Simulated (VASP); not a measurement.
VASP runs on TiCo (CsCl type) share one base input (PBE GGA, plane waves, VASP's PBE PAW potentials (set 64)) and change the settings named in each case.

### INCAR
```
SYSTEM=TiCo
PREC=Accurate; ENCUT=400; LREAL=F
LASPH=T
EDIFF=1E-6; NELM=100; ALGO=Normal
LMAXMIX=4
ISMEAR=1; SIGMA=0.1
GGA=PE
ISIF=2
LWAVE=F; LCHARG=F
```

**KPOINTS**
```
Automatic mesh
0
Gamma
11 11 11
0 0 0
```

POSCAR:
```
TiCo
3.04980
  1.0000000000   0.0000000000   0.0000000000
  0.0000000000   1.0000000000   0.0000000000
  0.0000000000   0.0000000000   1.0000000000
Ti Co
1 1
Cart
  0.0000000000   0.0000000000   0.0000000000
  0.5000000000   0.5000000000   0.5000000000
```

POTCAR, in this order: Ti_sv Co (PBE.64 set). Program: vasp_std.

| change | E(σ→0) (eV/atom) | −TS (eV) |
|---|---|---|
| base run | -7.7721 | 0.0000 |
| ISMEAR = 0, NELECT = 20.5, SIGMA = 0.05 | -10.0086 | -0.0059 |
| ISMEAR = 0, NELECT = 20.9, SIGMA = 0.05 | -8.2244 | -0.0040 |
| ISMEAR = 0, NELECT = 20.98, SIGMA = 0.05 | -7.8629 | -0.0038 |
| ISMEAR = 0, NELECT = 21.02, SIGMA = 0.05 | -7.6815 | -0.0036 |
| ISMEAR = 0, NELECT = 21.1, SIGMA = 0.05 | -7.3174 | -0.0031 |
| ISMEAR = 0, NELECT = 21.5, SIGMA = 0.05 | … | … |

Question: Fill in the missing entries.

Answer: 
- ISMEAR = 0, NELECT = 21.5, SIGMA = 0.05, E(σ→0) (eV/atom): -5.4645
- ISMEAR = 0, NELECT = 21.5, SIGMA = 0.05, −TS (eV): -0.0042

Charged cells carry a uniform compensating background. Their energies shift with the electron count roughly by the Fermi level, whose zero in a periodic cell is a convention, so the lower energy with fewer electrons doesn't mean a more stable crystal.

Left out are runs that ran out of time, are held back, or changed the cell or the kind of run, fixed moments of cells without a moment, rows past the twelfth, gaps on odd meshes, pressures of charged cells and columns that move by less than the noise.

The compound is TiCo in the CsCl type structure. The cell was not relaxed at this level. The run is not spin-polarised, so no magnetic state was tried. The neutral cell has an odd electron count and the run is not spin-polarised, which forces a metal.
